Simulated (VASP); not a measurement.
# ScAlN2 (R-3m) in VASP: single point with PBEsol

Aim: the single point of ScAlN2 with PBEsol.

Program: VASP 6.6.1. These are calculated values, not measurements. Logs are shortened: lines on timing, memory, paths and dates and some standing lists are left out, and cuts for length are marked.

**1. Starting point**

The structure is trigonal, space group R-3m (No. 166). The conventional cell has a = 3.032 Å, b = 3.032 Å, c = 14.681 Å, α = 90.00°, β = 90.00°, γ = 120.00°. Around Al (site symmetry -3m) lie 6 N at 2.08 Å. Sc (site symmetry -3m) is surrounded by 6 N at 2.19 Å. Around N (site symmetry 3m) lie 3 Al at 2.08 Å and 3 Sc at 2.19 Å.

The cell was built by a generator and needn't be a form met in nature.

**2. Single point, PBEsol**

File INCAR:

```
SYSTEM = ScAlN2
PREC = Accurate
ENCUT = 520
EDIFF = 1E-7
ISMEAR = 0
SIGMA = 0.05
LREAL = .False.
LASPH = .True.
NELM = 80
ALGO = Normal
ISIF = 2
LWAVE = .False.
LCHARG = .True.
GGA = PS
LELF = .True.
LVHAR = .True.
NBANDS = 20
```

File KPOINTS:

```
Automatic mesh
0
Gamma
  9 9 9
  0 0 0
```

File POSCAR:

```
ScAlN2
1.0
    1.5161912050      0.8753734000      4.8937741030
   -1.5161912050      0.8753734000      4.8937741030
    0.0000000000     -1.7507468010      4.8937741030
Al Sc N
1 1 2
Direct
    0.0000000000      0.0000000000      0.0000000000
    0.5000000000      0.5000000000      0.5000000000
    0.2562250410      0.2562250410      0.2562250410
    0.7437749590      0.7437749590      0.7437749590
```

Potentials or basis: VASP PAW PBE potentials, release 64 (Al, Sc_sv, N).

The run is started by

```bash
$ cat potpaw_PBE.64/Al/POTCAR potpaw_PBE.64/Sc_sv/POTCAR potpaw_PBE.64/N/POTCAR > POTCAR
$ mpirun -np 1 vasp_std > vasp.out
```

OUTCAR:

```text
SYSTEM = ScAlN2
   PREC = Accurate
   ENCUT = 520
   EDIFF = 1E-7
   ISMEAR = 0
   LREAL = .False.
   LASPH = .True.
   NELM = 80
   ISIF = 2
   GGA = PS

 ion  position               nearest neighbor table
   1  0.000  0.000  0.000-   4 2.08   4 2.08   3 2.08   3 2.08   4 2.08   3 2.08   2 3.01   2 3.01
                             2 3.01   2 3.01   2 3.01   2 3.01
   2  0.500  0.500  0.500-   3 2.19   3 2.19   4 2.19   4 2.19   3 2.19   4 2.19   1 3.01   1 3.01
                             1 3.01   1 3.01   1 3.01   1 3.01
   3  0.256  0.256  0.256-   1 2.08   1 2.08   1 2.08   2 2.19   2 2.19   2 2.19
   4  0.744  0.744  0.744-   1 2.08   1 2.08   1 2.08   2 2.19   2 2.19   2 2.19

  LATTYP: Found a trigonal (rhomboedric) cell.
 ALAT       =     5.1975128024
 COS(alpha) =     0.8298049964

  Lattice vectors:

 A1 = (   1.5161912050,   0.8753734000,   4.8937741030)
 A2 = (  -1.5161912050,   0.8753734000,   4.8937741030)
 A3 = (   0.0000000000,  -1.7507468010,   4.8937741030)

Analysis of symmetry for initial positions (statically):
=====================================================================
 Subroutine PRICEL returns:
 Original cell was already a primitive cell.

 Routine SETGRP: Setting up the symmetry group for a
 trigonal (rhombohedral) supercell.

 Subroutine GETGRP returns: Found 12 space group operations
 (whereof 12 operations were pure point group operations)
 out of a pool of 12 trial point group operations.

The static configuration has the point symmetry D_3d.

Analysis of symmetry for dynamics (positions and initial velocities):
=====================================================================
 Subroutine PRICEL returns:
 Original cell was already a primitive cell.

 Routine SETGRP: Setting up the symmetry group for a
 trigonal (rhombohedral) supercell.

 Subroutine GETGRP returns: Found 12 space group operations
 (whereof 12 operations were pure point group operations)
 out of a pool of 12 trial point group operations.

The dynamic configuration has the point symmetry D_3d.

 Subroutine INISYM returns: Found 12 space group operations
 (whereof 12 operations are pure point group operations),
 and found     1 'primitive' translations

----------------------------------------------------------------------------------------

                                     Primitive cell

  volume of cell :      38.9711

  direct lattice vectors                    reciprocal lattice vectors
     1.516191205  0.875373400  4.893774103     0.329773711  0.190394941  0.068113756
    -1.516191205  0.875373400  4.893774103    -0.329773711  0.190394941  0.068113756
     0.000000000 -1.750746801  4.893774103     0.000000000 -0.380789881  0.068113756

  length of vectors
     5.197512802  5.197512802  5.197512803     0.386833837  0.386833837  0.386833837

  position of ions in fractional coordinates (direct lattice)
     0.000000000  0.000000000  0.000000000
     0.500000000  0.500000000  0.500000000
     0.256225041  0.256225041  0.256225041
     0.743774959  0.743774959  0.743774959

  ion indices of the primitive-cell ions
   primitive index   ion index
                 1           1
                 2           2
                 3           3
                 4           4

----------------------------------------------------------------------------------------

 KPOINTS: Automatic mesh

Automatic generation of k-mesh.
 Grid dimensions read from file:
 generate k-points for:    9    9    9

 Generating k-lattice:

  Cartesian coordinates                     Fractional coordinates (reciprocal lattice)
     0.036641523  0.021154993  0.007568195     0.111111111  0.000000000  0.000000000
    -0.036641523  0.021154993  0.007568195     0.000000000  0.111111111  0.000000000
     0.000000000 -0.042309987  0.007568195    -0.000000000 -0.000000000  0.111111111

  Length of vectors
     0.042981537  0.042981537  0.042981537

  Shift w.r.t. Gamma in fractional coordinates (k-lattice)
     0.000000000  0.000000000  0.000000000

 Subroutine IBZKPT returns following result:
 ===========================================

 Found     85 irreducible k-points:

 Following reciprocal coordinates:
            Coordinates               Weight
  0.000000  0.000000  0.000000      1.000000
  0.111111  0.000000  0.000000      6.000000
  0.222222  0.000000  0.000000      6.000000
  0.333333  0.000000 -0.000000      6.000000
  0.444444  0.000000  0.000000      6.000000
  0.111111  0.111111  0.000000      6.000000
[... 16 lines left out ...]
 -0.333333  0.333333  0.000000      6.000000
  0.444444  0.444444  0.000000      6.000000
 [... further k-points ...]
   k-points           NKPTS =     85   k-points in BZ     NKDIM =     85   number of bands    NBANDS=     20
   number of dos      NEDOS =    301   number of ions     NIONS =      4
   total plane-waves  NPLWV =  64000
   dimension x,y,z NGX =    40 NGY =   40 NGZ =   40
   dimension x,y,z NGXF=    80 NGYF=   80 NGZF=   80
   ions per type =               1   1   2
   NGX,Y,Z   is equivalent  to a cutoff of  12.79, 12.79, 12.79 a.u.
   NGXF,Y,Z  is equivalent  to a cutoff of  25.59, 25.59, 25.59 a.u.
 SYSTEM =  ScAlN2
   PREC   = accura    normal or accurate (medium, high low for compatibility)
   ISTART =      0    job   : 0-new  1-cont  2-samecut
   ICHARG =      2    charge: 1-file 2-atom 10-const
   ISPIN  =      1    spin polarized calculation?
   LNONCOLLINEAR =      F non collinear calculations
   LSORBIT =      F    spin-orbit coupling
   LASPH  =      T    aspherical Exc in radial PAW
   ENCUT  =  520.0 eV  38.22 Ry    6.18 a.u.   9.66  9.66  9.66*2*pi/ulx,y,z
   NELM   =     80;   NELMIN=  2; NELMDL= -5     # of ELM steps
   EDIFF  = 0.1E-06   stopping-criterion for ELM
   LREAL  =      F    real-space projection
   EDIFFG = 0.1E-05   stopping-criterion for IOM
   NSW    =      0    number of steps for IOM
   IBRION =     -1    ionic relax: 0-MD 1-quasi-New 2-CG
   NFREE  =      0    steps in history (QN), initial steepest desc. (CG)
   ISIF   =      2    stress and relaxation
   ISYM   =      2    0-nonsym 1-usesym 2-fastsym
   POTIM  = 0.5000    time-step for ionic-motion
   TEBEG  =    0.0;   TEEND  =   0.0 temperature during run
   PSTRESS=    0.0 pullay stress
   NELECT =      24.0000    total number of electrons
   NUPDOWN=      -1.0000    fix difference up-down
   EMIN   =  10.00;   EMAX   =-10.00  energy-range for DOS
   EFERMI =   0.00;   METHOD = LEGACY
   ISMEAR =     0;   SIGMA  =   0.05  broadening in eV -4-tet -1-fermi 0-gaus
   EFERMI_NEDOS =   21; number of points for ismear=-14 and -15
   IALGO  =     38    algorithm
   IMIX   =      4    mixing-type and parameters
     AMIX     =   0.40;   BMIX     =  1.00
     AMIX_MAG =   1.60;   BMIX_MAG =  1.00
  volume/ion in A,a.u.               =       9.74        65.75
  Fermi-wavevector in a.u.,A,eV,Ry     =   1.392829  2.632065 26.394924  1.939972
  Thomas-Fermi vector in A             =   2.516534
   LORBIT       =      0    0 simple, 1 ext, 2 COOP (PROOUT), +10 PAW based schemes
   GGA     = PS    functional components
   LHFCALC =     F    Hartree Fock is set to
   AEXX    =    0.0000 exact exchange contribution
   IVDW    =     0    specifies the selected vdW correction
   LEPSILON=     F    determine dielectric tensor
   LRPA    =     F    only Hartree local field effects (RPA)
 non-spin polarized calculation
 Gauss-broadening in eV      SIGMA  =   0.05
  energy-cutoff  :      520.00
  volume of cell :       38.97
 maximum number of plane-waves:      1065
   NGX = 19   NGY = 19   NGZ = 19

 number of electron      24.0000000 magnetization

 Free energy of the ion-electron system (eV)
  ---------------------------------------------------
  ext. energy  EPLUGINS =         0.00000000
  ---------------------------------------------------
  free energy    TOTEN  =       -34.41950563 eV

  energy without entropy =      -34.41950563  energy(sigma->0) =      -34.41950563

 E-fermi :   7.9725     XC(G=0): -12.3324

 val. band max:        7.6799395804   @ k =   0.0000   0.0000   0.0000
 cond. band min:       8.4076781099   @ k =  -0.4444  -0.4444   0.1111
 fundamental gap:      0.7277385295
 Fermi energy:         7.9724820667

 k-point     1 :       0.0000    0.0000    0.0000
  band No.  band energies     occupation
      1     -40.3713      2.00000
      2     -19.3319      2.00000
      3     -18.8077      2.00000
      4     -18.8077      2.00000
      5      -8.2791      2.00000
      6      -5.2626      2.00000
[... 12 lines left out ...]
     19      13.3741      0.00000
     20      18.8920      0.00000

 k-point     2 :       0.1111    0.0000    0.0000
  band No.  band energies     occupation
      1     -40.3580      2.00000
      2     -19.3072      2.00000
      3     -18.9066      2.00000
      4     -18.8272      2.00000
      5      -8.0641      2.00000
      6      -5.2775      2.00000
[... 12 lines left out ...]
     19      14.6267      0.00000
     20      18.1893      0.00000

 k-point     3 :       0.2222    0.0000    0.0000
  band No.  band energies     occupation
      1     -40.3240      2.00000
      2     -19.2451      2.00000
      3     -19.1475      2.00000
      4     -18.8761      2.00000
      5      -7.4866      2.00000
      6      -5.2892      2.00000
[... 12 lines left out ...]
     19      15.9370      0.00000
     20      17.7599      0.00000

 k-point     4 :       0.3333    0.0000   -0.0000
  band No.  band energies     occupation
      1     -40.2851      2.00000
      2     -19.4129      2.00000
      3     -19.1689      2.00000
      4     -18.9310      2.00000
      5      -6.7595      2.00000
      6      -5.2335      2.00000
[... 429 lines left out ...]
 k-point    23 :      -0.3333    0.3333    0.0000
  band No.  band energies     occupation
      1     -40.2415      2.00000
      2     -19.3516      2.00000
      3     -19.3510      2.00000
      4     -19.0891      2.00000
      5      -5.4480      2.00000
      6      -5.4432      2.00000
[... 12 lines left out ...]
     19      17.9825      0.00000
     20      18.3312      0.00000

 k-point    24 :       0.4444    0.4444    0.0000
  band No.  band energies     occupation
      1     -40.2595      2.00000
      2     -19.5772      2.00000
      3     -19.1231      2.00000
      4     -18.9668      2.00000
      5      -5.7998      2.00000
      6      -5.5943      2.00000
[... 12 lines left out ...]
     19      15.3262      0.00000
     20      18.7598      0.00000

 [... further k-points ...]
[... 5 lines left out ...]
  --------------------------------------------------------------------------------------
  -------------------------------------------------------------------------------------
  Total        0.0812391      0.0812391      0.1377665      0.0000000     -0.0000000      0.0000000
  in kB        3.3398995      3.3398995      5.6638487      0.0000000     -0.0000000      0.0000000
  external PRESSURE =       4.1145493 kB  Pullay stress =       0.0000000 kB

 VOLUME and BASIS-vectors are now :
 -----------------------------------------------------------------------------
  energy-cutoff  :      520.00
  volume of cell :       38.97
      direct lattice vectors                 reciprocal lattice vectors
     1.516191205  0.875373400  4.893774103     0.329773711  0.190394941  0.068113756
    -1.516191205  0.875373400  4.893774103    -0.329773711  0.190394941  0.068113756
     0.000000000 -1.750746801  4.893774103     0.000000000 -0.380789881  0.068113756

 POSITION                                       TOTAL-FORCE (eV/Angst)
 -----------------------------------------------------------------------------------
      0.00000      0.00000      0.00000        -0.000000      0.000000      0.000000
      0.00000     -0.00000      7.34066         0.000000     -0.000000      0.000000
      0.00000     -0.00000      3.76172        -0.000000     -0.000000      0.089191
      0.00000     -0.00000     10.91960        -0.000000      0.000000     -0.089191
 -----------------------------------------------------------------------------------
    total drift:                                0.000000      0.000000      0.000000

  FREE ENERGIE OF THE ION-ELECTRON SYSTEM (eV)
  ---------------------------------------------------
  free  energy   TOTEN  =       -34.4195056277 eV

  energy  without entropy=      -34.4195056277  energy(sigma->0) =      -34.41950563
```

Run time: 2.2 min. Hardware: 1 thread of Intel Xeon Platinum 8375C at 2.90GHz (Ice Lake), shared host; peak memory 0.28 GiB.

What came out:

| Item | Value |
| --- | --- |
| Free energy | -34.4195 eV |
| Pressure | 0.4 GPa |
| Largest force | 0.089 eV/Å |
| Band gap on the k mesh | 0.73 eV, indirect (least direct gap 2.52 eV) |

Forces in eV/Å, atoms in the order of the input:
```
Al   0.000  0.000  0.000
Sc   0.000  0.000  0.000
N    0.000  0.000  0.089
N    0.000  0.000 -0.089
```

Stress tensor (GPa, compression positive):
```
0.33 0.00 0.00
0.00 0.33 0.00
0.00 0.00 0.57
```

Levels at points of the mesh, in eV from the valence-band top:
```tsv
k point	band 9	band 10	band 11	band 12	band 13	band 14	band 15	band 16
(0.00, 0.00, 0.00)	-2.41	-0.36	-0.36	0.00	3.09	3.22	3.22	5.07
```

Caveat: the PAW data sets were made with another functional, which shifts forces and pressure a little; an odd mesh through Γ misses points on the zone boundary, where band edges often lie.
